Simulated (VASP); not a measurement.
# Sc on the Fe site in a supercell of Fe

Aim: the formation energy and local structure of Sc on the Fe site in Fe.

Program: VASP 6.6.1. Level of theory: PBEsol, spin-polarised from a ferromagnetic start (one magnetic atom a cell); plane waves and PAW (Fe), in the first sound run; inputs show where later runs differ. Results are calculated unless marked as measured.

### Step 1. The host crystal

The structure is cubic, space group Im-3m (No. 229). Conventional cell: a = 2.870 Å, b = 2.870 Å, c = 2.870 Å, α = 90.00°, β = 90.00°, γ = 90.00°. Fe has 8 Fe at 2.49 Å nearest.

As a file:

```
Fe
1.0
    -1.43500    1.43500    1.43500
     1.43500   -1.43500    1.43500
     1.43500    1.43500   -1.43500
Fe
1
Direct
  0.00000 0.00000 0.00000
```

### Step 2. The host at zero pressure

The later steps need the crystal at this functional's own lattice; a raised cutoff keeps the stress reliable while the cell changes.

INCAR reads:

```
SYSTEM = Fe
PREC = Accurate
ENCUT = 350
EDIFF = 1E-06
NELM = 120
ISMEAR = 1
SIGMA = 0.15
LREAL = .FALSE.
ALGO = Normal
GGA = PS
NBANDS = 12
ISPIN = 2
MAGMOM = 3
LMAXMIX = 4
LORBIT = 11
LWAVE = .FALSE.
LCHARG = .FALSE.
KPAR = 8
IBRION = 2
NSW = 40
ISIF = 3
EDIFFG = -0.02
POTIM = 0.4
```

POSCAR reads:

```
Fe
1.0
   -1.4350000000      1.4350000000      1.4350000000
    1.4350000000     -1.4350000000      1.4350000000
    1.4350000000      1.4350000000     -1.4350000000
Fe
1
Direct
    0.0000000000      0.0000000000      0.0000000000
```

KPOINTS reads:

```
Automatic mesh
0
Gamma
16 16 16
0 0 0
```

PAW data sets: Fe (PBE family, release 64).

Run with:

```bash
mpirun -np 8 vasp_std
```

Output:

```text
[banner, memory and clock lines left out]
running    8 mpi-ranks, on    1 nodes
 distrk:  each k-point on    1 cores,    8 groups
 distr:  one band on    1 cores,    1 groups

 POSCAR found type information on POSCAR Fe
 POSCAR found :  1 types and       1 ions
|                                                                             |
|           W    W    AA    RRRRR   N    N  II  N    N   GGGG   !!!           |
|           W    W   A  A   R    R  NN   N  II  NN   N  G    G  !!!           |
|           W    W  A    A  R    R  N N  N  II  N N  N  G       !!!           |
|           W WW W  AAAAAA  RRRRR   N  N N  II  N  N N  G  GGG   !            |
|           WW  WW  A    A  R   R   N   NN  II  N   NN  G    G                |
|           W    W  A    A  R    R  N    N  II  N    N   GGGG   !!!           |
|                                                                             |
|     For optimal performance we recommend to set                             |
|       NCORE = 2 up to number-of-cores-per-socket                            |
|     NCORE specifies how many cores store one orbital (NPAR=cpu/NCORE).      |
|     This setting can greatly improve the performance of VASP for DFT.       |
|     The default, NCORE=1 might be grossly inefficient on modern             |
|     multi-core architectures or massively parallel machines. Do your        |
|     Unfortunately you need to use the default for GW and RPA                |
|     calculations (for HF NCORE is supported but not extensively tested      |
|     yet).                                                                   |
|                                                                             |

|                                                                             |
|               ----> ADVICE to this user running VASP <----                  |
|                                                                             |
|     You enforced a specific xc type in the INCAR file but a different       |
|     [... a line on the potential file left out ...]
|     I HOPE YOU KNOW WHAT YOU ARE DOING!                                     |
|                                                                             |

 LDA part: xc-table for (Slater+PW92), standard interpolation
 POSCAR, INCAR and KPOINTS ok, starting setup
 FFT: planning ... GRIDC
 FFT: planning ... GRID_SOFT
 FFT: planning ... GRID
 WAVECAR not read
 entering main loop
       N       E                     dE             d eps       ncg     rms          rms(c)
DAV:   1     0.135382431845E+02    0.13538E+02   -0.30293E+03  7760   0.585E+02
DAV:   2    -0.945728048238E+01   -0.22996E+02   -0.21039E+02  7272   0.109E+02
DAV:   3    -0.996253797881E+01   -0.50526E+00   -0.50319E+00  8124   0.185E+01
DAV:   4    -0.996419268583E+01   -0.16547E-02   -0.16546E-02  7712   0.956E-01
DAV:   5    -0.996420326453E+01   -0.10579E-04   -0.10578E-04  8104   0.782E-02    0.115E+01
DAV:   6    -0.897274313365E+01    0.99146E+00   -0.12386E+01  7804   0.449E+01    0.604E+00
DAV:   7    -0.888199762687E+01    0.90746E-01   -0.87433E-01  8048   0.114E+01    0.339E+00
DAV:   8    -0.887540950911E+01    0.65881E-02   -0.65088E-03  8328   0.492E-01    0.134E+00
DAV:   9    -0.886721926756E+01    0.81902E-02   -0.71485E-03  9200   0.433E-01    0.337E-01
DAV:  10    -0.886725869789E+01   -0.39430E-04   -0.11131E-03  7756   0.292E-01    0.108E-01
DAV:  11    -0.886733032179E+01   -0.71624E-04   -0.92608E-05  7944   0.101E-01    0.373E-02
DAV:  12    -0.886733098880E+01   -0.66701E-06   -0.27069E-06  5412   0.181E-02
   1 F= -.88673310E+01 E0= -.88676341E+01  d E =-.886733E+01  mag=     2.2781
 curvature:   0.00 expect dE= 0.000E+00 dE for cont linesearch  0.000E+00
 trial: gam= 0.00000 g(F)=  0.106E-62 g(S)=  0.157E+00 ort = 0.000E+00 (trialstep = 0.100E+01)
 search vector abs. value=  0.157E+00
 bond charge predicted
       N       E                     dE             d eps       ncg     rms          rms(c)
DAV:   1    -0.103178403225E+02   -0.14505E+01   -0.25272E+01  7880   0.706E+01    0.119E+01
DAV:   2    -0.897521562438E+01    0.13426E+01   -0.87349E+00  7808   0.392E+01    0.834E+00
DAV:   3    -0.892989647841E+01    0.45319E-01   -0.26200E-01  8012   0.683E+00    0.383E+00
DAV:   4    -0.891534119006E+01    0.14555E-01   -0.48965E-03  7788   0.655E-01    0.778E-01
DAV:   5    -0.890376697061E+01    0.11574E-01   -0.15910E-02  8096   0.815E-01    0.143E-01
DAV:   6    -0.890383098885E+01   -0.64018E-04   -0.69408E-04  8116   0.286E-01    0.701E-02
DAV:   7    -0.890382385546E+01    0.71334E-05   -0.24398E-05  7384   0.581E-02    0.327E-02
DAV:   8    -0.890382784640E+01   -0.39909E-05   -0.54895E-06  7680   0.287E-02    0.897E-03
DAV:   9    -0.890382728751E+01    0.55889E-06   -0.40945E-07  4264   0.627E-03
   2 F= -.89038273E+01 E0= -.89034881E+01  d E =-.364963E-01  mag=     2.0205
[...]
3 F= -.89207162E+01 E0= -.89205486E+01  d E =-.533852E-01  mag=     2.1043
 curvature:  -0.30 expect dE=-0.340E-04 dE for cont linesearch -0.340E-04
 ZBRENT: interpolating
 opt :   0.6671  next Energy=    -8.920746 (dE=-0.534E-01)
 bond charge predicted
       N       E                     dE             d eps       ncg     rms          rms(c)
DAV:   1    -0.892103987363E+01   -0.32354E-03   -0.51744E-03  7796   0.107E+00    0.165E-01
DAV:   2    -0.892077682499E+01    0.26305E-03   -0.24280E-03  7852   0.598E-01    0.137E-01
DAV:   3    -0.892075670850E+01    0.20116E-04   -0.11548E-04  8032   0.140E-01    0.534E-02
DAV:   4    -0.892075430414E+01    0.24044E-05   -0.14835E-06  6724   0.162E-02    0.112E-02
DAV:   5    -0.892075263773E+01    0.16664E-05   -0.30385E-06  7444   0.135E-02    0.179E-03
DAV:   6    -0.892075244277E+01    0.19497E-06   -0.57105E-08  3568   0.201E-03
   4 F= -.89207524E+01 E0= -.89205897E+01  d E =-.534215E-01  mag=     2.1008
 curvature:  -0.26 expect dE=-0.605E-06 dE for cont linesearch -0.605E-06
 trial: gam=-0.00384 g(F)=  0.194E-64 g(S)=  0.233E-05 ort = 0.605E-03 (trialstep = 0.933E+00)
 search vector abs. value=  0.135E-09
 reached required accuracy - stopping structural energy minimisation
```

It took 5.2 s on 8 MPI ranks of Intel Xeon Platinum 8488C (Sapphire Rapids), shared host; peak memory 1.1 GiB; 37 s of CPU time.

The logs omit lines about the potential files and the build; timing stands in the text.

OUTCAR, selected parts (step 2):

```text
ion  position               nearest neighbor table
   1  0.000  0.000  0.000-

  LATTYP: Found a body centered cubic cell.
 ALAT       =     2.8700000000

 Subroutine GETGRP returns: Found 48 space group operations
 (whereof 48 operations were pure point group operations)

The static configuration has the point symmetry O_h .

 Found    145 irreducible k-points:

   k-points           NKPTS =    145   k-points in BZ     NKDIM =    145   number of bands    NBANDS=     12

   dimension x,y,z NGX =    16 NGY =   16 NGZ =   16
   dimension x,y,z NGXF=    32 NGYF=   32 NGZF=   32

   ENCUT  =  350.0 eV  25.72 Ry    5.07 a.u.   3.79  3.79  3.79*2*pi/ulx,y,z

   NELECT =       8.0000    total number of electrons

 k-points in reciprocal lattice and weights: Automatic mesh
   0.00000000  0.00000000  0.00000000       0.000
   0.06250000  0.00000000  0.00000000       0.003
   0.12500000  0.00000000  0.00000000       0.003
   0.18750000  0.00000000  0.00000000       0.003
   0.25000000  0.00000000  0.00000000       0.003
   0.31250000  0.00000000  0.00000000       0.003
   0.37500000  0.00000000  0.00000000       0.003
   0.43750000  0.00000000  0.00000000       0.003
   0.50000000  0.00000000  0.00000000       0.001
[...]
0.50000000  0.50000000  0.43750000       0.003
   0.50000000  0.50000000  0.50000000       0.000

 average (electrostatic) potential at core
       1 -42.7107

 E-fermi :   6.2423

 spin component 1
 k-point     1 :       0.0000    0.0000    0.0000
  band No.  band energies     occupation
    ...
      2       3.8026      1.00000
      3       3.8026      1.00000
      4       3.8026      1.00000
      5       5.1988      1.00000
      6       5.1988      1.00000
      7      31.6436      0.00000
      8      31.6436      0.00000
      9      31.6436      0.00000
     10      37.1010      0.00000
     11      37.1010      0.00000
    ...

 k-point     2 :       0.0625    0.0000    0.0000
  band No.  band energies     occupation
    ...
      2       3.7540      1.00000
      3       3.7985      1.00000
      4       3.8970      1.00000
      5       5.1496      1.00000
      6       5.2027      1.00000
      7      30.6169      0.00000
      8      31.4185      0.00000
      9      31.5521      0.00000
     10      36.5075      0.00000
     11      37.5233      0.00000
    ...

 k-point     3 :       0.1250    0.0000    0.0000
  band No.  band energies     occupation
    ...
      2       3.6172      1.00000
      3       3.7690      1.00000
      4       4.1715      1.00000
      5       5.0433      1.00000
      6       5.2156      1.00000
      7      28.3108      0.00000
      8      30.6055      0.00000
      9      31.3286      0.00000
     10      35.3797      0.00000
     11      36.1718      0.00000
    ...

 k-point     4 :       0.1875    0.0000    0.0000
  band No.  band energies     occupation
    ...
      2       3.4174      1.00000
      3       3.6920      1.00000
      4       4.5994      1.00000
      5       4.9757      1.00000
      6       5.2403      1.00000
      7      25.4995      0.00000
      8      29.3076      0.00000
      9      31.0668      0.00000
     10      33.2508      0.00000
     11      35.2420      0.00000
    ...

 k-point     5 :       0.2500    0.0000    0.0000
  band No.  band energies     occupation
    ...
      2       3.1879      1.00000
      3       3.6508      1.00000
      4       5.0040      1.00000
      5       5.1332      1.00000
      6       5.2765      1.00000
      7      22.5423      0.00000
      8      27.9153      0.00000
      9      30.8273      0.00000
     10      31.3073      0.00000
     11      34.6936      0.00000
    ...

 k-point     6 :       0.3125    0.0000    0.0000
  band No.  band energies     occupation
    ...
      2       2.9651      1.00000
      3       3.9274      1.00000
      4       5.1074      1.00000
      5       5.3215      1.00000
      6       5.7049      1.00000
      7      19.6493      0.00000
      8      26.6812      0.00000
      9      29.6296      0.00000
     10      30.6378      0.00000
     11      34.4590      0.00000
    ...

  Total       -0.0044837     -0.0044837     -0.0044837      0.0000000      0.0000000     -0.0000000
  in kB       -0.6658858     -0.6658858     -0.6658858      0.0000000      0.0000000     -0.0000000
  external PRESSURE =      -0.6658858 kB  Pullay stress =       0.0000000 kB

  energy-cutoff  :      350.00
  volume of cell :       10.79
      direct lattice vectors                 reciprocal lattice vectors
    -1.391969978  1.391969978  1.391969978     0.000000000  0.359203149  0.359203149
     1.391969978 -1.391969978  1.391969978     0.359203149  0.000000000  0.359203149
     1.391969978  1.391969978 -1.391969978     0.359203149  0.359203149  0.000000000

 POSITION                                       TOTAL-FORCE (eV/Angst)
 -----------------------------------------------------------------------------------
      0.00000      0.00000      0.00000        -0.000000      0.000000     -0.000000
 -----------------------------------------------------------------------------------
    total drift:                                0.000000      0.000000     -0.000000

  FREE ENERGIE OF THE ION-ELECTRON SYSTEM (eV)
  ---------------------------------------------------
  free  energy   TOTEN  =        -8.9207524428 eV

  energy  without entropy=       -8.9202640649  energy(sigma->0) =       -8.92058965

 reached required accuracy - stopping structural energy minimisation

 total charge
# of ion       s       p       d       tot
------------------------------------------
    1        0.513   0.592   6.278   7.383

 magnetization (x)
# of ion       s       p       d       tot
------------------------------------------
    1       -0.013  -0.047   2.139   2.080

[... 6 further parts left out ...]
```

CONTCAR:

```
Fe
   1.00000000000000
    -1.3919699782066437    1.3919699782066437    1.3919699782066437
     1.3919699782066437   -1.3919699782066437    1.3919699782066437
     1.3919699782066437    1.3919699782066437   -1.3919699782066437
  Fe
     1
Direct
     0.0000000000000000    0.0000000000000000    0.0000000000000000
```

The cell holds one magnetic atom, so no antiferromagnetic order fits into it. LASPH is off, so gradient terms of the non-spherical density inside the spheres are left out; for open d or f shells this can shift gaps and moments. The PAW data sets were made with PBE, which is usual practice but a small mismatch for other functionals. After so large a change of volume the plane waves of the start cell no longer fit, so the final stress carries a basis-set error. The run keeps the 48 symmetry operations of its start, so it cannot find a distortion of lower symmetry.

Step by step:

| step | energy less that of the first step (eV) | largest force (eV/Å) | pressure (GPa) | volume (Å³) |
| --- | --- | --- | --- | --- |
| 1 | 0.0000 | 0.0000 | -15.79 | 11.82 |
| 2 | -0.0365 | 0.0000 | 11.61 | 10.30 |
| 3 | -0.0534 | 0.0000 | -0.46 | 10.81 |
| 4 | -0.0534 | 0.0000 | -0.07 | 10.79 |

| conventional cell, symmetrised | before | after | change |
| --- | --- | --- | --- |
| a (Å) | 2.870 | 2.784 | -3.0 % |
| b (Å) | 2.870 | 2.784 | -3.0 % |
| c (Å) | 2.870 | 2.784 | -3.0 % |
| volume (Å³/atom) | 11.82 | 10.79 | -8.7 % |

Final coordinates:

```xyz
1
Lattice="-1.3920 1.3920 1.3920 1.3920 -1.3920 1.3920 1.3920 1.3920 -1.3920" Properties=species:S:1:pos:R:3 pbc="T T T"
Fe    0.0000    0.0000    0.0000
```

This step gave:

* electronic cycles: 36
* electrons: 8
* free energy (TOTEN): -8.921 eV
* energy at zero smearing: -8.921 eV
* Fermi energy: 6.242 eV
* moment of the cell, from the last line of the log: 2.101 μB
* labelled metallic, from the levels on this mesh: yes

Spin moment in the PAW sphere by atom:

| atom | spin moment in the PAW sphere (μB) |
| --- | --- |
| Fe1 | 2.08 |

The run ended after 4 ionic steps, 0.053 eV below its first step, once forces and stress met EDIFFG = -0.02.

(Part 1 of 4 ends here.)

[Lines on the potential files, build, host, timing and source positions are cut from VASP's logs without a mark.]

[Logs are printed without paths, hosts, clocks, repeated set-up lines and the standing remarks that a program may print on its own settings, such as how far it seeks lower states.]

[Hosts, paths, dates, database ids (printed as entryN), source tags and the programs' standing remarks are cut or masked in the printed files.]

[In band tables of VASP the shares of atoms and orbitals are scaled to a sum of 1 inside the atoms' spheres.]

[Runs that stopped without an error message from VASP are left out.]
